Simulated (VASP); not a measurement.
A 71-atom supercell of GaN (wurtzite) holds Si on the Ga site with a neighbouring N vacancy in charge state +0. The atoms are relaxed with PBE for each of two spin states, and HSE06 energies are then taken at those fixed positions: one without spin polarisation (0 μB), one with the total moment held at 2 μB. These are HSE06 screened hybrid, VASP's PBE PAW potentials (set 64) (plane waves; VASP) values and carry that method's errors. Numerical set-up: PREC = Normal, LREAL = Auto, ISYM = 0, EDIFF = 1E-5, 400 eV cut-off, 1×1×1 Γ-centred mesh, Gaussian smearing of 0.050 eV, potentials Ga N Si.

The supercell is sampled at Γ alone, which is coarse: total energies, pressure and levels can be off, energies of defects by several tenths of an eV.

**Question.** Which spin state lies lower, and by how much?

**Answer.** The state with 0 μB lies lower, by 0.14 eV.

The cell is a supercell with a defect, built from GaN (wurtzite). The cell's shape comes from a PBE relaxation.
